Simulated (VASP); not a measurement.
# LuPb2 (P6/mmm) in VASP: a series of runs, part 2 of 2

VASP 6.6.1.

### Step 5. Relaxation of cell and atoms, LDA

This run uses another cell than the first one, of 27.02 Å³/atom.

The input, INCAR:

```
PREC     = Accurate       # precision mode
ENCUT    = 600            # plane-wave cutoff, eV
EDIFF    = 1E-7           # SCF threshold, eV
ISMEAR   = -1             # smearing method
SIGMA    = 0.05           # smearing width, eV
LREAL    = F              # projectors in reciprocal space
LASPH    = T              # aspherical terms in the spheres
NELM     = 100            # most SCF steps
ALGO     = Normal         # electronic algorithm
ISIF     = 3              # what is computed and relaxed
LWAVE    = F              # write WAVECAR
LCHARG   = F              # write CHGCAR
GGA      = CA             # functional
IBRION   = 2              # ionic algorithm
NSW      = 80             # ionic steps
EDIFFG   = -0.02          # ionic threshold
```

The input, KPOINTS:

```
Automatic mesh
0
Gamma
  5 5 6
```

The input, POSCAR:

```
LuPb2
1.0
    5.2934022640      0.0000000000      0.0000000000
   -2.6467011320      4.5842208331      0.0000000000
    0.0000000000      0.0000000000      3.3405187793
Lu Pb
1 2
Direct
    0.0000000000      0.0000000000      0.0000000000
    0.3333333333      0.6666666667      0.5000000000
    0.6666666667      0.3333333333      0.5000000000
```

Potentials or basis: VASP PAW PBE potentials, release 64 (Lu, Pb_d).

The run is started by

```console
$ cat potpaw_PBE.64/Lu/POTCAR potpaw_PBE.64/Pb_d/POTCAR > POTCAR
$ mpirun -np 1 vasp_std > vasp.out
```

OUTCAR:

```text
PREC = Accurate
   ENCUT = 600
   EDIFF = 1E-7
   ISMEAR = -1
   LREAL = F
   LASPH = T
   NELM = 100
   ISIF = 3
   GGA = CA
   IBRION = 2
   NSW = 80
   EDIFFG = -0.02

 ion  position               nearest neighbor table
   1  0.000  0.000  0.000-   2 3.48   3 3.48   2 3.48   3 3.48   3 3.48   3 3.48   2 3.48   2 3.48
                             3 3.48   3 3.48   2 3.48   2 3.48
   2  0.333  0.667  0.500-   3 3.06   3 3.06   3 3.06   1 3.48   1 3.48   1 3.48   1 3.48   1 3.48
                             1 3.48
   3  0.667  0.333  0.500-   2 3.06   2 3.06   2 3.06   1 3.48   1 3.48   1 3.48   1 3.48   1 3.48
                             1 3.48

  LATTYP: Found a hexagonal cell.
 ALAT       =     5.2934022640
 C/A-ratio  =     0.6310721560

  Lattice vectors:

 A1 = (   5.2934022640,   0.0000000000,   0.0000000000)
 A2 = (  -2.6467011320,   4.5842208331,   0.0000000000)
 A3 = (   0.0000000000,   0.0000000000,   3.3405187793)

Analysis of symmetry for initial positions (statically):
=====================================================================
 Subroutine PRICEL returns:
 Original cell was already a primitive cell.

 Routine SETGRP: Setting up the symmetry group for a
 hexagonal supercell.

[... 167 lines left out ...]

  FORCE on cell =-STRESS in cart. coord.  units (eV):
  Direction    XX          YY          ZZ          XY          YZ          ZX
  --------------------------------------------------------------------------------------
  -------------------------------------------------------------------------------------
  Total        0.9439628      0.9439628     -0.4476330      0.0000000     -0.0000000     -0.0000000
  in kB       18.6573991     18.6573991     -8.8474553      0.0000000     -0.0000000     -0.0000000
  external PRESSURE =       9.4891143 kB  Pullay stress =       0.0000000 kB
[... 92 lines left out ...]
  FREE ENERGIE OF THE ION-ELECTRON SYSTEM (eV)
  ---------------------------------------------------
  free  energy   TOTEN  =       -14.0911807650 eV

  energy  without entropy=      -14.0674678184  energy(sigma->0) =      -14.07932429

[... ionic steps 4 to 7 ...]

--------------------------------------- Ionic step        8  -------------------------------------------

 number of electron      52.9999994 magnetization

------------------------ aborting loop because EDIFF is reached ----------------------------------------
[... 69 lines left out ...]
--------------------------------------- Ionic step       10  -------------------------------------------

 number of electron      52.9999989 magnetization

 Free energy of the ion-electron system (eV)
  ---------------------------------------------------
  ext. energy  EPLUGINS =         0.00000000
  ---------------------------------------------------
  free energy    TOTEN  =       -14.09927825 eV

  energy without entropy =      -14.07122678  energy(sigma->0) =      -14.08525251

 E-fermi :   6.4995     XC(G=0): -11.0724

 val. band max:        6.4869476842   @ k =   0.4000   0.2000   0.1667
 cond. band min:       6.5314453631   @ k =   0.2000   0.0000   0.3333
 fundamental gap:      0.0444976789
 Fermi energy:         6.4994678362

 k-point     1 :       0.0000    0.0000    0.0000
  band No.  band energies     occupation
      1     -50.3367      2.00000
      2     -21.2284      2.00000
      3     -21.2284      2.00000
      4     -20.8592      2.00000
      5     -10.7145      2.00000
      6     -10.4722      2.00000
[... 699 lines left out ...]
  FREE ENERGIE OF THE ION-ELECTRON SYSTEM (eV)
  ---------------------------------------------------
  free  energy   TOTEN  =       -14.0992782460 eV

  energy  without entropy=      -14.0712267788  energy(sigma->0) =      -14.08525251

 reached required accuracy - stopping structural energy minimisation
```

CONTCAR:

```text
LuPb2
   1.00000000000000
     5.4013949011485938   -0.0000000000000000   -0.0000000000000000
    -2.7006974505742969    4.6777452002939510   -0.0000000000000000
    -0.0000000000000000   -0.0000000000000000    3.2366884079192073
  Lu              Pb
     1     2
Direct
     0.0000000000000000    0.0000000000000000    1.0000000000000000
     0.3333333332999970    0.6666666667000030    0.5000000000000000
     0.6666666667000030    0.3333333332999970    0.5000000000000000

  0.00000000E+00  0.00000000E+00  0.00000000E+00
  0.00000000E+00  0.00000000E+00  0.00000000E+00
  0.00000000E+00  0.00000000E+00  0.00000000E+00
```

It took 14 min on 1 thread of AMD EPYC 7R13, shared host; peak memory 0.19 GiB.

Results:

```
Free energy                           : -14.0993 eV
Relaxed volume                        : 27.26 Å³/atom
Relaxed cell                          : a = 5.401 Å, b = 5.401 Å, c = 3.237 Å, α = 90.00°, β = 90.00°, γ = 120.00°
Space group after relaxing (to 0.1 Å) : P6/mmm (No. 191)
Energy gained by relaxing             : 7.4 meV/atom
Ionic steps                           : 10
Pressure after relaxing               : 0.0 GPa
Band gap on the k mesh                : zero (an odd number of electrons rules out a gap without spin polarisation)
```

The path:
```csv
step,energy change (eV),largest force (eV/Å),pressure (GPa),volume (Å³)
1,0.0000,0.0000,0.95,81.06
2,-0.0142,0.0000,-0.65,82.94
3,-0.0142,0.0000,-0.54,82.80
4,-0.0185,0.0000,-0.13,82.05
5,-0.0205,0.0000,0.62,80.92
6,-0.0207,0.0000,0.34,81.25
7,-0.0207,0.0000,0.46,81.14
8,-0.0217,0.0000,0.29,81.31
9,-0.0219,0.0000,0.33,81.27
10,-0.0223,0.0000,-0.03,81.78
```

Final structure:
```yaml
crystal:
  lattice:
    - [5.40139, 0.00000, 0.00000]
    - [-2.70070, 4.67775, 0.00000]
    - [0.00000, 0.00000, 3.23669]
  atoms:
    - { symbol: Lu, position: [0.00000, 0.00000, 0.00000] }
    - { symbol: Pb, position: [0.33333, 0.66667, 0.50000] }
    - { symbol: Pb, position: [0.66667, 0.33333, 0.50000] }
```

Caveat: the PAW data sets were made with another functional, which shifts forces and pressure a little; spin-orbit coupling is left out, which moves the levels of the heavy elements.

### Step 6. The runs side by side

| task | cell | k mesh | cutoff (eV) | gap on the mesh (eV) | pressure (GPa) | relaxed volume (Å³/atom) |
| --- | --- | --- | --- | --- | --- | --- |
| single point | a = 5.431, b = 5.431, c = 3.249 Å, angles 90.0, 90.0, 120.0°, 3 atoms | 5 × 5 × 6 | 520 | none | -1.0 | - |
| single point | a = 5.293, b = 5.293, c = 3.341 Å, angles 90.0, 90.0, 120.0°, 3 atoms | 6 × 6 × 5 | 520 | none | 0.2 | - |
| relaxation of cell and atoms | relaxed from a = 4.160, b = 4.160, c = 4.576 Å, angles 90.0, 90.0, 120.0°, 3 atoms | 6 × 6 × 5 | 600 | none | 0.0 | 27.08 |
| relaxation of cell and atoms | relaxed from a = 5.293, b = 5.293, c = 3.341 Å, angles 90.0, 90.0, 120.0°, 3 atoms | 5 × 5 × 6 | 600 | none | 0.0 | 27.26 |

Alike in all rows: level LDA; potentials or basis VASP PAW PBE potentials, release 64 (Lu, Pb_d); no spin polarisation; smearing fermi-dirac 0.05 eV.

Caveats: some runs use coarse meshes; the PAW data sets were made with another functional, which shifts forces and pressure a little; spin-orbit coupling is left out, which moves the levels of the heavy elements; the volume moved by over 15 % at a fixed basis, so the end points are rough (at least some runs).

Total energies depend on the potentials used, so only differences within one code and one set of settings carry meaning.

The gap in the log of VASP goes by the Fermi energy; the results here count the filled bands.